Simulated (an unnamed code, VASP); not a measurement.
**BAs: VASP beside the unnamed code**

Aim: how closely do two programs agree when they are given the same cell, functional and k mesh? The cell is generated by rule, not measured, and may not be a known phase. The cell is taken from a series of runs on this material, whose earlier steps may have relaxed, scaled, displaced or heated it; both programs get it as it stands.

Method: plane waves, with VASP 6.6.1 beside it; PBE, in the unnamed code.

The structure was built from a prototype and need not be the compound's stable phase.

### Step 1. Starting point

It takes space group P6_3/mmc (No. 194, hexagonal). Conventional cell: a = 3.267 Å, b = 3.267 Å, c = 5.435 Å, α = 90.00°, β = 90.00°, γ = 120.00°. Nearest to B lie 6 As at 2.32 Å. Nearest to As lie 6 B at 2.32 Å. Farther neighbours are not listed.

### Step 2. The unnamed code: zone-centre phonons, PBE

The unnamed code runs on its PAW soft_1 files.

Second derivatives magnify differences that forces hide, and they need a tight electronic threshold.

Contents of input.yaml:

```yaml
crystal:
  lattice:
    - [3.2668255796, 0.0, 0.0]
    - [-1.6334127898, 2.8291539417, 0.0]
    - [0.0, 0.0, 5.4348732879]
  atoms:
    - { symbol: B, position: [0.0, 0.0, 0.0] }
    - { symbol: B, position: [0.0, 0.0, 0.5] }
    - { symbol: As, position: [0.3333333333, 0.6666666667, 0.25] }
    - { symbol: As, position: [0.6666666667, 0.3333333333, 0.75] }
kpoints:
  mp_grid: { grid: [15, 15, 8] }
hamiltonian:
  xc: pbe
  pseudopotentials: { kind: paw, paw: { folder: soft_1 } }
scf:
  occupations: { method: methfessel_paxton, width: 0.2 }
output:
  eigenvalues: true
phonons:
  method: dfpt
```

Run with:

```console
> dft run input.yaml --threads 4 --pin off --max-ram 10240MiB --backend cpu --events-out ev --progress --plain --runs-dir out
```

Numbers of over 12 decimals in the logs are rounded to 6 here.

Output:

```text
Engine: dft, aarch64-unknown-linux-gnu
Pseudopotentials: kind: paw
Pseudopotential: B, paw, valence charge 3, recommended cutoff 420 eV (normal), soft_1/B.paw
Pseudopotential: As, paw, valence charge 15, recommended cutoff 420 eV (normal), soft_1/As.paw
Functional definition: PBE
  parameter kappa = 0.804
  parameter beta = 0.066725
  exchange = pbe_x(kappa = kappa, mu = beta*pi^2/3)
  correlation = pbe_c(beta = beta)
Crystal: 4 atoms, lattice volume = 50.231 Å³
Basis set: ecut = 420 eV, 1003 PW (Γ), exchange–correlation on 48×48×80 points (8 copies of the dense FFT grid, shifted against one another)
Bands: 22, of which v1, the nominal top of the filled ones, is band 18 counted from 1 (17 counted from 0)
Symmetry: 24 space group operations
k-points: 488 of 1800 (irreducible under 2 space group operations, time reversal used)
Non-local potential: B, projectors of the file, l = 0: 2, l = 1: 2, l = 2: 1
Non-local potential: As, projectors of the file, l = 0: 2, l = 1: 2, l = 2: 3, l = 3: 1
PAW form: soft (Blöchl's): semilocal exchange-correlation on the pseudo side does not see the compensation charge
PAW one-centre angular grid: B, 110 points (default); XC on 64 Gauss nodes
PAW one-centre angular grid: As, 590 points (default); XC on 64 Gauss nodes
Initial density: superposition of atomic densities (chi_scale 0.1, normalization cell, long waves kept (reshape's long-wave potential 0.00 eV rms))
Initial wavefunctions: pseudopotential atomic-orbital guess
Functional: x = pbe(κ = 0.804, μ = 0.219515), c = pbe(β = 0.066725)
SCF iter   1: F=—  HF=-10020.693938 eV  |F-HF|=—  |Δ(HF+E_count)|=         —  Δρ=4.73e-2  dr2=1.68e0  ethr=3.10e-3  ⟨swp⟩=5.0  Hψ=42851  notcnv=0
preconditioner: auto → Kerker (q_TF=auto, 2.581 Å⁻¹)  [metal: Δε(μ)=0.041 eV  Ē_g=9.002 eV  σ=0.200 eV  W_gap=0.17  n_scr=22 (ndim 8)  ℏωp=21.0 eV  f_vac=0.000  D(μ)=1.11/eV (n_scr^D=2)]
SCF iter   2: F=—  HF=-10020.325078 eV  |F-HF|=—  |Δ(HF+E_count)|=   3.69e-1  S|Δr|=    0.00e0  Δρ=2.36e-2  dr2=3.88e-1  ethr=3.10e-3  ⟨swp⟩=2.0  Hψ=16394  notcnv=0  defer=21
SCF iter   3: F=—  HF=-10020.230712 eV  |F-HF|=—  |Δ(HF+E_count)|=   9.44e-2  S|Δr|=    0.00e0  Δρ=6.15e-3  dr2=1.96e-2  ethr=1.08e-3  ⟨swp⟩=2.1  Hψ=16150  notcnv=0  defer=21
SCF iter   4: F=—  HF=-10020.227632 eV  |F-HF|=—  |Δ(HF+E_count)|=   3.08e-3  S|Δr|=    0.00e0  Δρ=2.89e-3  dr2=4.75e-3  ethr=5.45e-5  ⟨swp⟩=2.0  Hψ=19928  notcnv=0  defer=21
SCF iter   5: F=—  HF=-10020.227541 eV  |F-HF|=—  |Δ(HF+E_count)|=   9.07e-5  S|Δr|=    0.00e0  Δρ=7.76e-4  dr2=3.66e-4  ethr=1.32e-5  ⟨swp⟩=2.0  Hψ=19490  notcnv=0  defer=21
SCF iter   6: F=—  HF=-10020.227651 eV  |F-HF|=—  |Δ(HF+E_count)|=   1.10e-4  S|Δr|=    0.00e0  Δρ=1.27e-4  dr2=6.23e-6  ethr=1.02e-6  ⟨swp⟩=2.0  Hψ=14648  notcnv=0  defer=21
SCF iter   7: F=—  HF=-10020.227651 eV  |F-HF|=—  |Δ(HF+E_count)|=   1.13e-7  S|Δr|=    0.00e0  Δρ=2.45e-5  dr2=1.45e-7  ethr=1.73e-8  ⟨swp⟩=2.0  Hψ=19510  notcnv=0  defer=21
SCF iter   8: F=—  HF=-10020.227651 eV  |F-HF|=—  |Δ(HF+E_count)|=   1.53e-7  S|Δr|=    0.00e0  Δρ=2.46e-6  dr2=1.80e-9  ethr=4.02e-10  ⟨swp⟩=2.0  Hψ=14575  notcnv=0  defer=21
SCF iter   9: F=—  HF=-10020.227651 eV  |F-HF|=—  |Δ(HF+E_count)|=  9.22e-10  S|Δr|=    0.00e0  Δρ=4.28e-7  dr2=8.11e-11  ethr=4.99e-12  ⟨swp⟩=2.0  Hψ=19579  notcnv=0  defer=21
SCF iter  10: F=-10020.227651 eV  HF=-10020.227651 eV  |F-HF|=0.00e0  |Δ(HF+E_count)|=  1.09e-11  S|Δr|=    0.00e0  Δρ=8.58e-8  dr2=4.03e-12  ethr=1.00e-12  ⟨swp⟩=5.4  Hψ=49147  notcnv=0
SCF 1 converged in 10 iterations: F = -10020.227651 eV  dr2 = 4.03e-12
  greatest PAW one-centre occupation: 0.999 electrons in one spin orbital (limit 2), on the As atom at site 3 (counted from 0), in its partial waves of l = 2
DFPT response loops at Γ: preconditioner auto → Kerker (q_TF=auto, 2.581 Å⁻¹) (partly filled bands, converged f_vac=0.000); β = 1.00, the filter's whole step (`scf.mixing.beta` (0.50) is not read by the response loops under this deck's `scf.mixing.preconditioner`; to damp them name `kerker` or `kerker_dos`, under which they read `scf.mixing.beta`, and type it under 1.00, their step now; both keys bind the ground state too); Broyden in place of MSR1
SCF converged after 10 iterations
Stability not checked: this state was not tested for a lower state beside it, because cold or Methfessel-Paxton smearing, or corrected tetrahedra, fill the levels in a way that the test cannot read (fill_not_monotonic; see scf.lower_state_search)
Free energy (F): -10020.227651 eV
Harris-Foulkes:  -10020.227651 eV  (|F-HF|=0.00e0)
Internal energy: -10020.228703 eV  (E = F + TS)
E sigma→0 (E₀):  -10020.227914 eV
Entropy (-TS):   0.001053 eV (0.263 meV/atom)
Fermi energy:    12.148763 eV
--- Per-component energies (eV) ---
  E_band       = -385.959151
  E_kinetic    = 282.825600
  E_local      = -3597.161278  (includes V_loc(G=0)·N_el)
  E_nonlocal   = -765.291863
  E_hartree    = 2073.925226
  E_xc         = -204.241800
  E_vxc        = -222.137678  (∫ρ·V_xc dr)
  E_paw        = -4184.301778  (= ΣΔE_a)
  E_vpaw       = -232.044374  (= ΣTr[D̂ρ^β])
  E_aug_tail   = -0.000011  (compensation charges beyond the density's cutoff)
  E_ewald      = -3625.982799
  E_smearing   = 0.001053  (= −TS)
  E_closure    = 0.000000  (closes the sum)
  Σ components = -10020.227651   (vs F -10020.227651, Δ=0.00e0)
--- Band table (eV; the first three rows and the last of 488) ---
  k-point 0: bands = [... 14 lower, 11.4134, 12.2817, 13.4706, 13.4706, 14.2955, 14.6915, 14.6915, 15.5430]
  k-point 1: bands = [... 14 lower, 11.4670, 11.5593, 13.3291, 13.3291, 14.5745, 14.8127, 14.8127, 15.5321]
  k-point 2: bands = [... 14 lower, 11.6255, 11.6255, 12.9985, 12.9985, 14.9149, 15.1115, 15.1115, 15.4948]
  k-point 487: bands = [... 14 lower, 6.2503, 8.1646, 9.1020, 10.1346, 11.3006, 14.7237, 17.0012, 17.5633]
--- Phonons (Γ-DFPT): 4 representative perturbations + reference, on 488 of 1800 k-points (Σ response iterations 13) ---
  k mesh reduced under 2 symmetry operations, with k and −k counted as one. Each operation leaves every solved perturbation unchanged. A smaller set is not used because it would not reduce the number of displacements times k-points to solve
  ASR residual: 2.484e-5 → 0.000e0 eV/Å²; symmetrization residual: 3.882e-6 eV/Å²
  ASR residual per site (eV/Å²): 1.64e-5 1.64e-5 2.48e-5 2.48e-5
  Γ frequencies (cm⁻¹): -277.34 -211.69 -211.69 0.00 0.00 0.00 115.57 115.57 209.68 211.55 211.55 264.92
  non-analytic LO–TO correction: not included (Born effective charges unavailable; polar crystals: no LO–TO splitting at Γ)
```

Elapsed: 64 s, on 4 threads of Arm Neoverse V1, shared host; peak memory 2 GiB.

Reading the cycles: dr2 is the Hartree energy of the density residual (eV), the measure of convergence; HF is the Harris–Foulkes estimate of the energy, which meets the free energy F at convergence.

[end of part 1 of 2]

[Lines on the potential files, build, host, timing and source positions are cut from VASP's logs without a mark.]

[Logs are printed without paths, hosts, clocks, repeated set-up lines and the standing remarks that a program may print on its own settings, such as how far it seeks lower states.]

[Hosts, paths, dates, database ids (printed as entryN), source tags and the programs' standing remarks are cut or masked in the printed files.]

[VASP runs that did not converge can be left out without a line of their own.]
